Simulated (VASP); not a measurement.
A convergence study with VASP on Tc (space group no. 194 when undisturbed): a few settings are varied, all else stays as given below, so the limit is that of these other settings. One atom is moved off its site, so that forces are finite.

```
Tc
1.0
    1.36315    -2.36104     0.00000
    1.36315     2.36104     0.00000
    0.00000     0.00000     4.36805
Tc
2
Direct
  0.33333   0.66667   0.26145
  0.66667   0.33333   0.75000
```

Method: PBEsol GGA, VASP's PBE PAW potentials (set 64) (plane waves; VASP). The last row used: 300 eV cut-off, 14×14×8 Γ-centred mesh, Gaussian smearing of 0.10 eV, potentials Tc_pv.

```json
[
 {"setting": "NBANDS = 13", "E (eV/atom)": "-11.0361", "pressure (GPa)": "2.34", "largest force (eV/Å)": "0.145", "irreducible k-points": "168"},
 {"setting": "NBANDS = 14", "E (eV/atom)": "-11.2710", "pressure (GPa)": "-2.99", "largest force (eV/Å)": "0.052", "irreducible k-points": "168"},
 {"setting": "NBANDS = 15", "E (eV/atom)": "-11.2755", "pressure (GPa)": "-3.15", "largest force (eV/Å)": "___", "irreducible k-points": "168"},
 {"setting": "NBANDS = 16", "E (eV/atom)": "-11.2755", "pressure (GPa)": "___", "largest force (eV/Å)": "0.077", "irreducible k-points": "168"},
 {"setting": "NBANDS = 17", "E (eV/atom)": "-11.2755", "pressure (GPa)": "-3.16", "largest force (eV/Å)": "0.077", "irreducible k-points": "168"},
 {"setting": "NBANDS = 19", "E (eV/atom)": "-11.2755", "pressure (GPa)": "-3.15", "largest force (eV/Å)": "0.077", "irreducible k-points": "168"},
 {"setting": "NBANDS = 23", "E (eV/atom)": "-11.2755", "pressure (GPa)": "-3.15", "largest force (eV/Å)": "0.077", "irreducible k-points": "168"},
 {"setting": "NBANDS = 29", "E (eV/atom)": "-11.2755", "pressure (GPa)": "-3.19", "largest force (eV/Å)": "0.077", "irreducible k-points": "168"},
 {"setting": "NBANDS = 45", "E (eV/atom)": "-11.2755", "pressure (GPa)": "-3.19", "largest force (eV/Å)": "0.077", "irreducible k-points": "168"}
]
```

Problem. Complete the blanks.

Solution. 
- NBANDS = 15, largest force (eV/Å): 0.076
- NBANDS = 16, pressure (GPa): -3.17

VASP warned of too few bands at NBANDS = 13; NBANDS = 14; NBANDS = 15; NBANDS = 16.

Left out are rungs that failed or repeat a setting and relaxations that didn't move; long series are thinned to 24 rows.

The structure is a typed Tc crystal (space group no. 194). The cell was not relaxed at this level, it is distorted from the ideal structure. The warning at NBANDS = 13 to 16 says that the highest band is occupied at some k-point. At 13 and 14 bands the results are clearly off, while at 15 and 16 the energy already agrees with that of the larger band counts.
